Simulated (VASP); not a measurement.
These are PBEsol GGA, VASP's PBE PAW potentials (set 64) (plane waves; VASP) values and carry that method's errors.

The input files of a VASP run:

### KPOINTS
```
kpoints
0
G
 8 8 8
```

### INCAR
```
SYSTEM = YN
PREC = Accurate
ENCUT = 520
EDIFF = 1E-6
NELM = 100
ALGO = Normal
LREAL = .FALSE.
LASPH = .TRUE.
ISMEAR = 0
SIGMA = 0.05
GGA = PS
LMAXMIX = 4
LWAVE = .FALSE.
LCHARG = .FALSE.
IBRION = 2
ISIF = 3
NSW = 60
EDIFFG = -0.01
```

POSCAR:
```
YN
1
    0.0000000000     2.4467500000     2.4467500000
    2.4467500000     0.0000000000     2.4467500000
    2.4467500000     2.4467500000     0.0000000000
N Y
1 1
Direct
  0.0000000000   0.0000000000   0.0000000000
  0.5000000000   0.5000000000   0.5000000000
```

POTCAR, in this order: N Y_sv (PBE.64 set). Program: vasp_std.

Output

### OUTCAR
```
 ion  position               nearest neighbor table
   1  0.000  0.000  0.000-   2 2.45   2 2.45   2 2.45   2 2.45   2 2.45   2 2.45
   2  0.500  0.500  0.500-   1 2.45   1 2.45   1 2.45   1 2.45   1 2.45   1 2.45
  LATTYP: Found a face centered cubic cell.
 ALAT       =     4.8935000000
 Subroutine PRICEL returns:
 Original cell was already a primitive cell.
 Subroutine GETGRP returns: Found 48 space group operations
The static configuration has the point symmetry O_h .
The dynamic configuration has the point symmetry O_h .
 Subroutine INISYM returns: Found 48 space group operations
 Subroutine IBZKPT returns following result:
 Found     29 irreducible k-points:

 Following reciprocal coordinates:
            Coordinates               Weight
  0.000000  0.000000  0.000000      1.000000
  0.125000  0.000000  0.000000      8.000000
  0.250000  0.000000  0.000000      8.000000
  0.375000  0.000000  0.000000      8.000000
  0.500000  0.000000  0.000000      4.000000
  0.125000  0.125000  0.000000      6.000000
  0.250000  0.125000  0.000000     24.000000
  0.375000  0.125000  0.000000     24.000000
  0.500000  0.125000  0.000000     24.000000
...
```

### OSZICAR
```
       N       E                     dE             d eps       ncg     rms          rms(c)
DAV:   1     0.515650776032E+02    0.51565E+02   -0.84544E+03   704   0.132E+03
DAV:   2    -0.190166174367E+02   -0.70582E+02   -0.64821E+02   928   0.257E+02
DAV:   3    -0.224131606230E+02   -0.33965E+01   -0.33777E+01  1000   0.487E+01
DAV:   4    -0.225077982854E+02   -0.94638E-01   -0.94602E-01   840   0.647E+00
DAV:   5    -0.225089919439E+02   -0.11937E-02   -0.11935E-02   948   0.631E-01    0.321E+01
DAV:   6    -0.193420102102E+02    0.31670E+01   -0.16229E+01   816   0.291E+01    0.326E+01
DAV:   7    -0.191558071501E+02    0.18620E+00   -0.12339E+00   856   0.848E+00    0.238E+01
DAV:   8    -0.191314526011E+02    0.24355E-01   -0.27832E-01   848   0.488E+00    0.783E+00
DAV:   9    -0.191205538843E+02    0.10899E-01   -0.38593E-02   840   0.172E+00    0.774E-01
DAV:  10    -0.191206339973E+02   -0.80113E-04   -0.64233E-04   856   0.260E-01    0.638E-01
DAV:  11    -0.191207582294E+02   -0.12423E-03   -0.67836E-04   772   0.285E-01    0.814E-02
DAV:  12    -0.191207548948E+02    0.33346E-05   -0.60051E-05   824   0.702E-02    0.928E-02
DAV:  13    -0.191207541817E+02    0.71306E-06   -0.58518E-06   908   0.208E-02
   1 F= -.19120754E+02 E0= -.19120705E+02  d E =-.191208E+02
       N       E                     dE             d eps       ncg     rms          rms(c)
DAV:   1    -0.193541800034E+02   -0.23343E+00   -0.51725E+00   972   0.198E+01    0.551E+00
DAV:   2    -0.191505588210E+02    0.20362E+00   -0.38406E-01   808   0.545E+00    0.212E+00
DAV:   3    -0.191095225160E+02    0.41036E-01   -0.22262E-01  1088   0.330E+00    0.237E+00
DAV:   4    -0.191099342075E+02   -0.41169E-03   -0.20676E-02   960   0.108E+00    0.154E+00
DAV:   5    -0.191170176145E+02   -0.70834E-02   -0.10438E-02  1124   0.583E-01    0.172E-01
DAV:   6    -0.191169715621E+02    0.46052E-04   -0.93041E-04   920   0.252E-01    0.163E-01
DAV:   7    -0.191172195932E+02   -0.24803E-03   -0.31870E-04  1112   0.148E-01    0.847E-03
DAV:   8    -0.191172185005E+02    0.10928E-05   -0.11788E-05   752   0.276E-02    0.113E-02
DAV:   9    -0.191172205381E+02   -0.20376E-05   -0.11889E-06   640   0.126E-02    0.272E-03
DAV:  10    -0.191172204042E+02    0.13383E-06   -0.14090E-07   372   0.370E-03
   2 F= -.19117220E+02 E0= -.19117060E+02  d E =0.353378E-02
       N       E                     dE             d eps       ncg     rms          rms(c)
DAV:   1    -0.191980801629E+02   -0.80860E-01   -0.14994E+00   952   0.106E+01    0.293E+00
DAV:   2    -0.191380656063E+02    0.60015E-01   -0.12775E-01   860   0.318E+00    0.122E+00
DAV:   3    -0.191260983232E+02    0.11967E-01   -0.77444E-02  1052   0.184E+00    0.135E+00
DAV:   4    -0.191265762282E+02   -0.47790E-03   -0.52671E-03   924   0.549E-01    0.893E-01
DAV:   5    -0.191288803431E+02   -0.23041E-02   -0.30022E-03  1112   0.356E-01    0.963E-02
DAV:   6    -0.191289313965E+02   -0.51053E-04   -0.44826E-04  1032   0.159E-01    0.893E-02
DAV:   7    -0.191289597086E+02   -0.28312E-04   -0.55356E-05   856   0.812E-02    0.439E-03
DAV:   8    -0.191289601114E+02   -0.40285E-06   -0.29306E-06   772   0.141E-02
   3 F= -.19128960E+02 E0= -.19128856E+02  d E =-.820593E-02
```

**OUTCAR**
```
------------------------ aborting loop because EDIFF is reached ----------------------------------------
  FORCE on cell =-STRESS in cart. coord.  units (eV):
  Direction    XX          YY          ZZ          XY          YZ          ZX
  --------------------------------------------------------------------------------------
  Total       -0.0092492     -0.0092492     -0.0092492      0.0000000      0.0000000      0.0000000
  in kB       -0.5177431     -0.5177431     -0.5177431      0.0000000      0.0000000      0.0000000
  external PRESSURE =      -0.5177431 kB  Pullay stress =       0.0000000 kB
  volume of cell :       28.62
      direct lattice vectors                 reciprocal lattice vectors
     0.000000000  2.427858594  2.427858594    -0.205942801  0.205942801  0.205942801
     2.427858594 -0.000000000  2.427858594     0.205942801 -0.205942801  0.205942801
     2.427858594  2.427858594  0.000000000     0.205942801  0.205942801 -0.205942801
 POSITION                                       TOTAL-FORCE (eV/Angst)
 -----------------------------------------------------------------------------------
      0.00000      0.00000      0.00000        -0.000000     -0.000000     -0.000000
      2.42786      2.42786      2.42786         0.000000      0.000000      0.000000
 -----------------------------------------------------------------------------------
    total drift:                                0.000000      0.000000      0.000000
  FREE ENERGIE OF THE ION-ELECTRON SYSTEM (eV)
  ---------------------------------------------------
  free  energy   TOTEN  =       -19.1289601114 eV

  energy  without entropy=      -19.1287515331  energy(sigma->0) =      -19.12885582

 reached required accuracy - stopping structural energy minimisation
```
(Selected blocks of OUTCAR.)

**CONTCAR**
```
YN
   1.00000000000000
     0.0000000000000000    2.4278585937064752    2.4278585937064752
     2.4278585937064752   -0.0000000000000000    2.4278585937064752
     2.4278585937064752    2.4278585937064752    0.0000000000000000
  N               Y
     1     1
Direct
     0.0000000000000000    0.0000000000000000    0.0000000000000000
     0.5000000000000000    0.5000000000000000    0.5000000000000000
```

Energy and stress use the plane-wave basis of the starting cell.

The structure comes from a measured YN entry (Fm-3m) of the Crystallography Open Database, whose conditions weren't checked. This run relaxes it. Symmetry was kept, so distortions that lower it aren't found.
